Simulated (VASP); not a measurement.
OSZICAR of a VASP run on Yb (fcc):

**OSZICAR**
```
       N       E                     dE             d eps       ncg     rms          rms(c)
DAV:   1     0.496378432610E+01    0.49638E+01   -0.43222E+03   504   0.881E+02
DAV:   2     0.886089663798E+00   -0.40777E+01   -0.40108E+01   568   0.496E+01
DAV:   3     0.858601778951E+00   -0.27488E-01   -0.27488E-01   632   0.459E+00
DAV:   4     0.858558429520E+00   -0.43349E-04   -0.43349E-04   664   0.159E-01
DAV:   5     0.858558408950E+00   -0.20571E-07   -0.20639E-07   608   0.362E-03    0.820E+00
DAV:   6     0.847394691475E+00   -0.11164E-01   -0.10864E-03   600   0.298E-01    0.492E+00
DAV:   7     0.840909104508E+00   -0.64856E-02   -0.26889E-03   560   0.491E-01    0.519E-02
DAV:   8     0.840877087404E+00   -0.32017E-04   -0.55554E-05   528   0.720E-02    0.140E-02
DAV:   9     0.840872434105E+00   -0.46533E-05   -0.74137E-06   600   0.254E-02    0.300E-03
DAV:  10     0.840872899005E+00    0.46490E-06   -0.17627E-06   488   0.108E-02
   1 F= 0.84087290E+00 E0= 0.84093703E+00  d E =0.840873E+00
```

Q: Which electronic solver shows in the log?

A: It is blocked Davidson (ALGO = Normal, or the opening steps of other solvers). The INCAR had ALGO = Normal.

Q: Can the final energy be trusted as converged?

A: The run converged. It stopped with EDIFF = 1E-6, NELM = 100, NSW = 60 and EDIFFG = -0.01 after 1 ionic step (vdW-DF-cx, plane waves, VASP's PBE PAW potentials (set 64)). The 4f electrons are frozen in the core of the lanthanide potential, so the filled 4f levels are missing from the bands and can't take part in bonding.

The crystal is elemental Yb in the fcc structure. It was relaxed first, which changed the volume by -10 %. The start is the result of an earlier pass.
